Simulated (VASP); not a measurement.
System: Pb(110).

The cell holds 7 atoms: 7 Pb. Its edges and angles: a = 4.950 Å, b = 3.500 Å, c = 28.501 Å, α = 90.0°, β = 90.0°, γ = 90.0°. Vacuum lies along c.

```
Pb
1.0
     4.95000    0.00000    0.00000
     0.00000    3.50018    0.00000
     0.00000    0.00000   28.50054
Pb
7
Direct
  0.00000 0.00000 0.31578
  0.50000 0.50000 0.37719
  0.00000 0.00000 0.43859
  0.50000 0.50000 0.50000
  0.00000 0.00000 0.56141
  0.50000 0.50000 0.62281
  0.00000 0.00000 0.68422
```

Computed with VASP 6.6.1: r2SCAN; plane waves and PAW (Pb). Settings: PAW datasets (Pb), PAW release PBE 64, 8×12×1 k-mesh, ENCUT 300 eV, ISMEAR -1, SIGMA 0.1 eV. Spin-orbit coupling is left out, which matters for the heavy elements here. The cell in the plane was kept as given and was not relaxed here.

Q: What does the calculation give for the electronic bands?

An even count of 28 valence electrons could fill 14 bands, but bands overlap in energy here, so the system is a metal. Of the bands kept, 5 cross the Fermi level on this path.

Electronic bands along the path, in eV, zero at the Fermi level; # counts the bands kept:

| point | #11 | #12 | #13 | #14 | #15 | #16 | #17 | #18 |
| --- | --- | --- | --- | --- | --- | --- | --- | --- |
| Γ | -1.36 | -1.12 | -0.40 | 0.15 | 0.53 | 1.15 | 2.18 | 2.37 |
| 0.46 of the way | -1.75 | -0.78 | 0.33 | 0.79 | 1.55 | 1.91 | 2.14 | 2.81 |
| X | -1.98 | -0.25 | 0.13 | 1.57 | 2.49 | 3.27 | 3.97 | 4.20 |
| 0.54 of the way | -1.54 | -1.44 | -1.31 | -0.96 | -0.14 | 0.41 | 0.69 | 1.07 |
| S | -3.34 | -2.36 | -2.30 | -1.51 | -0.90 | -0.75 | 0.49 | 0.61 |
| 0.46 of the way | -2.62 | -2.55 | -2.44 | -2.14 | -0.18 | 0.44 | 0.60 | 0.85 |
| Y | -1.61 | -1.26 | -1.13 | -1.08 | 0.62 | 0.64 | 1.19 | 1.25 |
| 0.46 of the way | -1.41 | -1.25 | -0.77 | -0.11 | 0.16 | 0.41 | 0.99 | 1.33 |
| Γ | -1.36 | -1.12 | -0.40 | 0.15 | 0.53 | 1.15 | 2.18 | 2.37 |
| 0.46 of the way | -1.57 | -0.73 | -0.61 | 0.00 | 0.54 | 1.11 | 1.41 | 1.44 |
| S | -3.34 | -2.36 | -2.30 | -1.51 | -0.90 | -0.75 | 0.49 | 0.61 |

Measured cost of a run of the study that this comes from (VASP, SCF, bands and DOS, r2SCAN, Pb, 7 atoms, k-mesh 8×12×1, cutoff 300 eV): 10 min on 2 MPI ranks of AMD EPYC 7R43 (Zen 3), shared host.

[Lines on the potential files, build, host, timing and source positions are cut from VASP's logs without a mark.]

[Logs are printed without paths, hosts, clocks, repeated set-up lines and the standing remarks that a program may print on its own settings, such as how far it seeks lower states.]

[Hosts, paths, dates, database ids (printed as entryN), source tags and the programs' standing remarks are cut or masked in the printed files.]

[Runs that stopped without an error message from VASP are left out.]

[In band tables of VASP the shares of atoms and orbitals are scaled to a sum of 1 inside the atoms' spheres.]
